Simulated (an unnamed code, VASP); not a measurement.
# Cross-check of WO2 between VASP and the unnamed code, part 2 of 3

Wanted: the spread between two codes on one cell, functional and k mesh. The cell is taken from a series of runs on this material, whose earlier steps may have relaxed, scaled, displaced or heated it; both programs get it as it stands.

VASP 6.6.1 and the unnamed code.

So far: Starting point; the unnamed code: zone-centre phonons, LDA, pair 1.

## Step 3: VASP: zone-centre phonons, LDA, pair 1

Level of this step: LDA, no spin polarisation; plane waves and PAW (W, O) (VASP).

The same cell, functional (in two slightly different forms) and mesh now go to VASP, with its own data sets.

Lines of VASP's logs that name or quote its potential files are left out.

INCAR reads:

```
SYSTEM = WO2
PREC = Accurate
ENCUT = 600
EDIFF = 1E-08
NELM = 120
ISMEAR = 0
SIGMA = 0.01
LREAL = .FALSE.
ALGO = Normal
GGA = PW92
NBANDS = 15
LASPH = .TRUE.
LORBIT = 11
LWAVE = .FALSE.
LCHARG = .FALSE.
ISIF = 2
IBRION = 8
GGA_COMPAT = .FALSE.
EFERMI = MIDGAP
NELMDL = -8
KPAR = 2
```

POSCAR reads:

```
WO2
1.0
    2.7927259918      0.0000000000      0.0000000000
   -1.3963629959      2.3702002216      0.0000000000
    0.0000000000      0.0000000000     28.7000000000
W O
1 2
Direct
    0.3327150179      0.6654300357      0.3484320557
    0.6669758244      0.3339516488      0.3910924371
    0.6669758244      0.3339516488      0.3057716744
```

KPOINTS reads:

```
Automatic mesh
0
Gamma
12 12 1
0 0 0
```

The projector-augmented-wave data sets are W and O (LDA family, release 64).

Run with:

```bash
mpirun -np 2 vasp_std
```

Numbers of over 12 decimals in the logs are rounded to 6 here.

What it wrote:

```text
[banner, memory and clock lines left out]
running    2 mpi-ranks, on    1 nodes
 distrk:  each k-point on    1 cores,    2 groups
 distr:  one band on    1 cores,    1 groups

 POSCAR found type information on POSCAR W O
 POSCAR found :  2 types and       3 ions
|                                                                             |
|               ----> ADVICE to this user running VASP <----                  |
|                                                                             |
|     You enforced a specific xc type in the INCAR file but a different       |
|     [... a line on the potential file left out ...]
|     I HOPE YOU KNOW WHAT YOU ARE DOING!                                     |
|                                                                             |

 LDA part: xc-table for (Slater(with rela. corr.)+PW92), standard interpolation
 POSCAR, INCAR and KPOINTS ok, starting setup
 FFT: planning ... GRIDC
 FFT: planning ... GRID_SOFT
 FFT: planning ... GRID
 WAVECAR not read
 entering main loop
       N       E                     dE             d eps       ncg     rms          rms(c)
DAV:   1     0.181047152492E+03    0.18105E+03   -0.72380E+03  1290   0.999E+02
DAV:   2    -0.134108856174E+02   -0.19446E+03   -0.17613E+03  2222   0.221E+02
DAV:   3    -0.355548750756E+02   -0.22144E+02   -0.21943E+02  1829   0.982E+01
DAV:   4    -0.358868770581E+02   -0.33200E+00   -0.33104E+00  1536   0.144E+01
DAV:   5    -0.358911775978E+02   -0.43005E-02   -0.42990E-02  1717   0.142E+00
DAV:   6    -0.358912691261E+02   -0.91528E-04   -0.91526E-04  1640   0.202E-01
DAV:   7    -0.358912720632E+02   -0.29371E-05   -0.29371E-05  1815   0.291E-02
DAV:   8    -0.358912721773E+02   -0.11409E-06   -0.11407E-06  1591   0.526E-03    0.435E+01
DAV:   9    -0.320329333127E+02    0.38583E+01   -0.15122E+01  1787   0.356E+01    0.146E+01
DAV:  10    -0.318003279944E+02    0.23261E+00   -0.30426E+00  1752   0.182E+01    0.136E+01
DAV:  11    -0.315775202385E+02    0.22281E+00   -0.44853E-01  1791   0.738E+00    0.329E+00
DAV:  12    -0.315722436488E+02    0.52766E-02   -0.46766E-02  1556   0.204E+00    0.995E-01
DAV:  13    -0.315721797230E+02    0.63926E-04   -0.78650E-04  1822   0.233E-01    0.573E-01
DAV:  14    -0.315721055042E+02    0.74219E-04   -0.37770E-04  1451   0.145E-01    0.242E-01
[...]
DAV:  21    -0.315721954691E+02   -0.13556E-05   -0.21628E-08  1632   0.811E-04    0.229E-04
DAV:  22    -0.315721960597E+02   -0.59060E-06   -0.78759E-09  1453   0.452E-04    0.240E-04
DAV:  23    -0.315721963939E+02   -0.33421E-06   -0.63591E-09  1291   0.269E-04    0.363E-05
DAV:  24    -0.315721966726E+02   -0.27870E-06   -0.82715E-09  1286   0.239E-04    0.489E-05
DAV:  25    -0.315721967728E+02   -0.10022E-06   -0.20735E-09  1247   0.145E-04    0.814E-05
DAV:  26    -0.315721967951E+02   -0.22314E-07   -0.36037E-10  1247   0.827E-05    0.192E-05
DAV:  27    -0.315721968062E+02   -0.11049E-07   -0.34980E-11  1247   0.491E-05    0.241E-06
DAV:  28    -0.315721968108E+02   -0.46434E-08    0.34670E-11  1268   0.270E-05
   1 F= -.31572197E+02 E0= -.31572197E+02  d E =0.000000E+00
 Linear response reoptimize wavefunctions to high precision
DAV:   1    -0.315721968134E+02   -0.26316E-08    0.63348E-11  1275   0.167E-05
DAV:   2    -0.315721968134E+02   -0.10914E-10    0.57338E-11  1303   0.425E-06
 Linear response DOF=           6
 Linear response progress:
  Degree of freedom:   1/  6
       N       E                     dE             d eps       ncg     rms          rms(c)
RMM:   1    -0.107976824983E+00   -0.10798E+00   -0.85021E-02  4856   0.206E+00
RMM:   2    -0.102235275849E+00    0.57415E-02   -0.32130E-03  3448   0.436E-01    0.352E-01
RMM:   3    -0.101340357133E+00    0.89492E-03   -0.29147E-04  3414   0.115E-01    0.212E-01
RMM:   4    -0.100988777891E+00    0.35158E-03   -0.61456E-04  3468   0.156E-01    0.198E-02
RMM:   5    -0.101034405898E+00   -0.45628E-04   -0.97471E-06  3571   0.220E-02    0.322E-03
RMM:   6    -0.101036869769E+00   -0.24639E-05    0.22600E-07  3639   0.274E-03    0.438E-04
RMM:   7    -0.101035810456E+00    0.10593E-05    0.48988E-08  3866   0.769E-04    0.241E-04
RMM:   8    -0.101035764385E+00    0.46072E-07   -0.11996E-08  3871   0.170E-04    0.752E-05
RMM:   9    -0.101035830271E+00   -0.65886E-07   -0.30000E-08  3834   0.654E-05    0.237E-05
RMM:  10    -0.101035747640E+00    0.82631E-07    0.66860E-09  3824   0.312E-05    0.522E-06
RMM:  11    -0.101035751248E+00   -0.36081E-08   -0.18557E-10  3908   0.757E-06    0.974E-07
 first order change of Fermi-energy   0.95253E-03
 force on displaced ion       1 direction 1 : -28.578  -0.008   0.000
 Linear response progress:
  Degree of freedom:   2/  6
       N       E                     dE             d eps       ncg     rms          rms(c)
RMM:   1    -0.108290863269E+00   -0.10829E+00   -0.84254E-02  2787   0.207E+00
RMM:   2    -0.102803521361E+00    0.54873E-02   -0.34569E-03  2012   0.433E-01    0.360E-01
RMM:   3    -0.101832139938E+00    0.97138E-03   -0.36650E-04  1999   0.118E-01    0.216E-01
RMM:   4    -0.101465520579E+00    0.36662E-03   -0.70388E-04  2016   0.160E-01    0.209E-02
RMM:   5    -0.101503193988E+00   -0.37673E-04   -0.10088E-05  2095   0.216E-02    0.389E-03
RMM:   6    -0.101507058605E+00   -0.38646E-05    0.34238E-07  2224   0.422E-03    0.106E-03
[...]
RMM:  10    -0.101505998300E+00    0.54334E-07   -0.79352E-10  2236   0.260E-05    0.499E-06
RMM:  11    -0.101505988998E+00    0.93018E-08    0.16629E-10  2296   0.111E-05    0.203E-06
 first order change of Fermi-energy   0.16982E+00
 force on displaced ion       1 direction 2 :  -0.000 -29.815  -0.000
 Linear response progress:
  Degree of freedom:   3/  6
       N       E                     dE             d eps       ncg     rms          rms(c)
RMM:   1    -0.183269648409E+00   -0.18327E+00   -0.94274E-02  3497   0.266E+00
RMM:   2    -0.159350443958E+00    0.23919E-01   -0.10218E-02  2066   0.742E-01    0.254E-01
RMM:   3    -0.157106495020E+00    0.22439E-02   -0.33159E-03  2152   0.368E-01    0.111E-01
RMM:   4    -0.156543593020E+00    0.56290E-03   -0.89451E-04  2166   0.146E-01    0.714E-02
RMM:   5    -0.156473045540E+00    0.70547E-04   -0.52912E-04  2168   0.142E-01    0.245E-02
RMM:   6    -0.156566951735E+00   -0.93906E-04   -0.12448E-05  2170   0.383E-02    0.342E-03
RMM:   7    -0.156563050766E+00    0.39010E-05   -0.53549E-06  2133   0.822E-03    0.165E-03
RMM:   8    -0.156563888332E+00   -0.83757E-06   -0.69999E-06  2220   0.888E-03    0.953E-04
RMM:   9    -0.156564946309E+00   -0.10580E-05   -0.10564E-06  2212   0.351E-03    0.366E-04
RMM:  10    -0.156564668410E+00    0.27790E-06   -0.60011E-07  2336   0.154E-03    0.216E-04
RMM:  11    -0.156565095292E+00   -0.42688E-06   -0.47531E-07  2430   0.150E-03    0.999E-05
RMM:  12    -0.156565162272E+00   -0.66979E-07   -0.21325E-09  2404   0.587E-04    0.923E-05
RMM:  13    -0.156565231467E+00   -0.69196E-07   -0.22028E-07  2393   0.272E-04    0.317E-05
RMM:  14    -0.156565172603E+00    0.58865E-07   -0.27698E-07  2347   0.165E-04    0.264E-05
RMM:  15    -0.156565181902E+00   -0.92987E-08   -0.58457E-08  2376   0.139E-04    0.142E-05
 first order change of Fermi-energy   0.74154E-04
 force on displaced ion       1 direction 3 :  -0.000   0.000 -55.721
 Linear response progress:
  Degree of freedom:   4/  6
       N       E                     dE             d eps       ncg     rms          rms(c)
RMM:   1    -0.349213868345E+00   -0.34921E+00    0.27129E-01  4661   0.432E+00
RMM:   2    -0.341721818081E+00    0.74921E-02   -0.67938E-03  3347   0.675E-01    0.277E-01
RMM:   3    -0.342812653482E+00   -0.10908E-02   -0.45616E-04  3153   0.150E-01    0.160E-01
RMM:   4    -0.344442550179E+00   -0.16299E-02   -0.35595E-04  3001   0.135E-01    0.203E-02
RMM:   5    -0.344250675459E+00    0.19187E-03   -0.17098E-05  3524   0.290E-02    0.330E-03
RMM:   6    -0.344186116490E+00    0.64559E-04   -0.74120E-07  3403   0.647E-03    0.768E-04
RMM:   7    -0.344188088364E+00   -0.19719E-05   -0.60527E-08  3793   0.162E-03    0.248E-04
RMM:   8    -0.344189001709E+00   -0.91334E-06   -0.17310E-09  3948   0.310E-04    0.938E-05
RMM:   9    -0.344189524907E+00   -0.52320E-06   -0.35273E-09  3957   0.745E-05    0.431E-05
RMM:  10    -0.344189664445E+00   -0.13954E-06    0.24460E-09  3878   0.304E-05    0.697E-06
RMM:  11    -0.344189664769E+00   -0.32460E-09   -0.20687E-09  4023   0.838E-06    0.247E-06
 first order change of Fermi-energy  -0.47468E-03
 force on displaced ion       2 direction 1 : -15.199   0.006  -0.004
 Linear response progress:
  Degree of freedom:   5/  6
       N       E                     dE             d eps       ncg     rms          rms(c)
RMM:   1    -0.348835093419E+00   -0.34884E+00    0.26603E-01  2688   0.432E+00
RMM:   2    -0.341110221438E+00    0.77249E-02   -0.70133E-03  1949   0.680E-01    0.279E-01
RMM:   3    -0.342208209736E+00   -0.10980E-02   -0.45265E-04  1825   0.149E-01    0.162E-01
RMM:   4    -0.343838812616E+00   -0.16306E-02   -0.34515E-04  1754   0.134E-01    0.202E-02
RMM:   5    -0.343650720095E+00    0.18809E-03   -0.16015E-05  2032   0.283E-02    0.346E-03
RMM:   6    -0.343582855533E+00    0.67865E-04   -0.90008E-07  1982   0.682E-03    0.827E-04
RMM:   7    -0.343583879744E+00   -0.10242E-05   -0.10105E-07  2224   0.175E-03    0.377E-04
RMM:   8    -0.343585624325E+00   -0.17446E-05   -0.43717E-09  2261   0.435E-04    0.112E-04
RMM:   9    -0.343585941157E+00   -0.31683E-06   -0.16812E-09  2313   0.938E-05    0.444E-05
RMM:  10    -0.343586122044E+00   -0.18089E-06    0.47769E-10  2308   0.304E-05    0.166E-05
RMM:  11    -0.343586131136E+00   -0.90920E-08   -0.10389E-10  2351   0.129E-05    0.385E-06
 first order change of Fermi-energy  -0.84775E-01
 force on displaced ion       2 direction 2 :  -0.000 -15.736  -0.697
 Linear response progress:
  Degree of freedom:   6/  6
       N       E                     dE             d eps       ncg     rms          rms(c)
RMM:   1    -0.419513484644E+00   -0.41951E+00    0.26251E-01  2555   0.432E+00
RMM:   2    -0.405081966313E+00    0.14432E-01   -0.76503E-03  2000   0.738E-01    0.684E-01
RMM:   3    -0.405268028868E+00   -0.18606E-03   -0.28680E-03  2151   0.366E-01    0.367E-01
RMM:   4    -0.406089274973E+00   -0.82125E-03   -0.95223E-04  2160   0.174E-01    0.194E-01
RMM:   5    -0.406267606530E+00   -0.17833E-03   -0.56924E-04  2175   0.160E-01    0.257E-02
RMM:   6    -0.406008725825E+00    0.25888E-03   -0.37474E-05  2165   0.436E-02    0.123E-02
RMM:   7    -0.405934877916E+00    0.73848E-04   -0.43146E-06  2231   0.152E-02    0.160E-03
RMM:   8    -0.405912559296E+00    0.22319E-04   -0.16657E-07  2152   0.255E-03    0.107E-03
RMM:   9    -0.405887574058E+00    0.24985E-04   -0.72100E-07  2163   0.312E-03    0.502E-04
RMM:  10    -0.405866571334E+00    0.21003E-04   -0.96766E-07  2321   0.306E-03    0.223E-04
RMM:  11    -0.405862406762E+00    0.41646E-05   -0.71361E-08  2344   0.729E-04    0.143E-04
RMM:  12    -0.405858870743E+00    0.35360E-05   -0.48656E-08  2436   0.674E-04    0.679E-05
RMM:  13    -0.405857194588E+00    0.16762E-05   -0.27303E-08  2460   0.400E-04    0.458E-05
RMM:  14    -0.405856132139E+00    0.10624E-05    0.19122E-08  2433   0.219E-04    0.190E-05
RMM:  15    -0.405855540409E+00    0.59173E-06   -0.69450E-08  2407   0.199E-04    0.101E-05
RMM:  16    -0.405855423761E+00    0.11665E-06   -0.36759E-08  2289   0.557E-05    0.611E-06
RMM:  17    -0.405855250189E+00    0.17357E-06   -0.16454E-09  2329   0.786E-05    0.283E-06
RMM:  18    -0.405855198839E+00    0.51350E-07   -0.55962E-09  2253   0.341E-05    0.133E-06
RMM:  19    -0.405855204241E+00   -0.54030E-08    0.42747E-09  2214   0.200E-05    0.741E-07
 first order change of Fermi-energy  -0.19514E+01
 force on displaced ion       2 direction 3 :  -0.000  -0.690 -30.299
 Linear response finished
```

Parts of OUTCAR (step 3):

```text
ion  position               nearest neighbor table
   1  0.333  0.665  0.348-   3 2.00   2 2.00   3 2.02   3 2.02   2 2.02   2 2.02
   2  0.667  0.334  0.391-   1 2.00   1 2.02   1 2.02
   3  0.667  0.334  0.306-   1 2.00   1 2.02   1 2.02

  LATTYP: Found a base centered orthorhombic cell.
 ALAT       =     2.7927259918
 B/A-ratio  =     1.6974097914
 C/A-ratio  =    10.2766974219

 Subroutine GETGRP returns: Found  4 space group operations
 (whereof  2 operations were pure point group operations)

The static configuration has the point symmetry C_1h.
 The point group associated with its full space group is C_2v.

 Found     43 irreducible k-points:

   k-points           NKPTS =     43   k-points in BZ     NKDIM =     43   number of bands    NBANDS=     15

   dimension x,y,z NGX =    24 NGY =   24 NGZ =  240
   dimension x,y,z NGXF=    48 NGYF=   48 NGZF=  480

   ENCUT  =  600.0 eV  44.10 Ry    6.64 a.u.   5.58  5.49 57.32*2*pi/ulx,y,z

   NELECT =      18.0000    total number of electrons

 k-points in reciprocal lattice and weights: Automatic mesh
   0.00000000  0.00000000  0.00000000       0.007
   0.08333333  0.00000000  0.00000000       0.028
   0.16666667  0.00000000  0.00000000       0.028
   0.25000000  0.00000000  0.00000000       0.028
   0.33333333  0.00000000  0.00000000       0.028
   0.41666667  0.00000000  0.00000000       0.028
   0.50000000  0.00000000  0.00000000       0.014
   0.00000000  0.08333333  0.00000000       0.014
   0.08333333  0.08333333  0.00000000       0.028
[...]
0.16666667  0.41666667  0.00000000       0.014
   0.00000000  0.50000000  0.00000000       0.007

 average (electrostatic) potential at core
       1 -51.9951       2 -82.2358       3 -82.2358

  Total        1.1008612      2.7683330      0.4329421      0.0000000      0.0000000      0.0000000
  in kB        9.2842724     23.3471379      3.6512801      0.0000000      0.0000000      0.0000000
  external PRESSURE =      12.0942301 kB  Pullay stress =       0.0000000 kB

  energy-cutoff  :      600.00
  volume of cell :      189.97
      direct lattice vectors                 reciprocal lattice vectors
     2.792725992  0.000000000  0.000000000     0.358073081  0.210952642  0.000000000
    -1.396362996  2.370200222  0.000000000     0.000000000  0.421905285  0.000000000
     0.000000000  0.000000000 28.700000000     0.000000000  0.000000000  0.034843206

 POSITION                                       TOTAL-FORCE (eV/Angst)
 -----------------------------------------------------------------------------------
      0.00000      1.57720     10.00000         0.000000     -0.025114      0.000000
      1.39636      0.79153     11.22435         0.000000      0.012557      0.212838
      1.39636      0.79153      8.77565         0.000000      0.012557     -0.212838
 -----------------------------------------------------------------------------------
    total drift:                               -0.000000      0.000139     -0.000130

 Eigenvectors and eigenvalues of the dynamical matrix
 ----------------------------------------------------

   1 f  =   22.372228 THz   140.568855 2PiTHz  746.257202 cm-1    92.524059 meV
             X         Y         Z           dx          dy          dz
      0.000000  1.577202 10.000000     0.000000    0.016700    0.000000
      1.396363  0.791532 11.224353    -0.000000   -0.028353   -0.706439
      1.396363  0.791532  8.775647    -0.000000   -0.028353    0.706439

   2 f  =   22.367176 THz   140.537112 2PiTHz  746.088683 cm-1    92.503166 meV
             X         Y         Z           dx          dy          dz
      0.000000  1.577202 10.000000     0.000000   -0.000000    0.384526
      1.396363  0.791532 11.224353    -0.000000   -0.036618   -0.651712
      1.396363  0.791532  8.775647    -0.000000    0.036618   -0.651712

   3 f  =   16.338948 THz   102.660637 2PiTHz  545.008633 cm-1    67.572428 meV
             X         Y         Z           dx          dy          dz
      0.000000  1.577202 10.000000     0.000000   -0.384633    0.000000
      1.396363  0.791532 11.224353    -0.000000    0.651986   -0.030714
      1.396363  0.791532  8.775647    -0.000000    0.651986    0.030714

   4 f  =   16.013231 THz   100.614096 2PiTHz  534.143884 cm-1    66.225371 meV
             X         Y         Z           dx          dy          dz
      0.000000  1.577202 10.000000     0.384910    0.000000   -0.000000
      1.396363  0.791532 11.224353    -0.652627   -0.000000    0.000000
      1.396363  0.791532  8.775647    -0.652627    0.000000    0.000000

   5 f  =   15.884477 THz    99.805111 2PiTHz  529.849112 cm-1    65.692888 meV
             X         Y         Z           dx          dy          dz
      0.000000  1.577202 10.000000    -0.000000   -0.000000   -0.019910
      1.396363  0.791532 11.224353     0.000000   -0.706158    0.033803
      1.396363  0.791532  8.775647     0.000000    0.706158    0.033803

   6 f  =   15.681037 THz    98.526861 2PiTHz  523.063089 cm-1    64.851529 meV
             X         Y         Z           dx          dy          dz
      0.000000  1.577202 10.000000    -0.000000   -0.000000   -0.000000
      1.396363  0.791532 11.224353    -0.707107   -0.000000    0.000000
      1.396363  0.791532  8.775647     0.707107    0.000000    0.000000

   7 f/i=    0.000542 THz     0.003404 2PiTHz    0.018072 cm-1     0.002241 meV
             X         Y         Z           dx          dy          dz
      0.000000  1.577202 10.000000    -0.000000    0.000000   -0.922899
      1.396363  0.791532 11.224353    -0.000000   -0.000023   -0.272265
      1.396363  0.791532  8.775647    -0.000000    0.000023   -0.272265

   8 f/i=    0.000886 THz     0.005567 2PiTHz    0.029553 cm-1     0.003664 meV
             X         Y         Z           dx          dy          dz
      0.000000  1.577202 10.000000    -0.000000   -0.922918   -0.000000
      1.396363  0.791532 11.224353    -0.000000   -0.272233    0.000017
      1.396363  0.791532  8.775647    -0.000000   -0.272233   -0.000017

   9 f/i=    0.002150 THz     0.013510 2PiTHz    0.071723 cm-1     0.008893 meV
             X         Y         Z           dx          dy          dz
      0.000000  1.577202 10.000000     0.922954   -0.000000   -0.000000
      1.396363  0.791532 11.224353     0.272172   -0.000000   -0.000000
      1.396363  0.791532  8.775647     0.272172   -0.000000   -0.000000

 ELASTIC MODULI CONTR FROM IONIC RELAXATION (kBar)
 Direction    XX          YY          ZZ          XY          YZ          ZX
 --------------------------------------------------------------------------------
 XX        -126.2574   -101.6606   -306.4458     -0.0000      0.0000      0.0000
 YY        -101.6606   -131.1006   -307.6653     -0.0000      0.0000      0.0000
 ZZ        -306.4458   -307.6653   -819.1521     -0.0000      0.0000      0.0000
 XY          -0.0000     -0.0000     -0.0000     -4.5424      0.0000      0.0000
 YZ           0.0000      0.0000      0.0000      0.0000   -375.1535     -0.0000
 ZX           0.0000      0.0000      0.0000      0.0000     -0.0000   -434.3701
 --------------------------------------------------------------------------------
```

## Step 4: Side by side

Known differences besides the potentials themselves: fixed occupations in the unnamed code, narrow Gaussian smearing in VASP; the unnamed code cuts the interaction across the vacuum, VASP repeats the sheet without a dipole correction; the data sets hold 26 valence electrons in the unnamed code (on its PAW soft_1 files) and 18 in VASP; the cutoff is 420 eV in the unnamed code and 600 eV in VASP; VASP's log shows a relativistic correction to its local exchange, the unnamed code's none. Total energies have different zeros and are not compared.

The two programs side by side:

```csv
quantity,unnamed code,VASP,difference
optical mode 1 (cm⁻¹),508.1,523.1,-2.87 %
optical mode 2 (cm⁻¹),515.3,529.8,-2.75 %
optical mode 3 (cm⁻¹),517.5,534.1,-3.12 %
optical mode 4 (cm⁻¹),528.7,545.0,-3.00 %
optical mode 5 (cm⁻¹),732.9,746.1,-1.77 %
optical mode 6 (cm⁻¹),736.6,746.3,-1.29 %
```

Modes are paired by rising frequency, not by their patterns, so a pair may set unlike modes beside each other; they are those without the splitting of longitudinal modes. Where the cell holds vacuum, a pressure given here is an average over it and none of the material.

(Continued in part 3 of 3.)

[Lines on the potential files, build, host, timing and source positions are cut from VASP's logs without a mark.]

[Logs are printed without paths, hosts, clocks, repeated set-up lines and the standing remarks that a program may print on its own settings, such as how far it seeks lower states.]

[Hosts, paths, dates, database ids (printed as entryN), source tags and the programs' standing remarks are cut or masked in the printed files.]

[VASP runs that did not converge can be left out without a line of their own.]
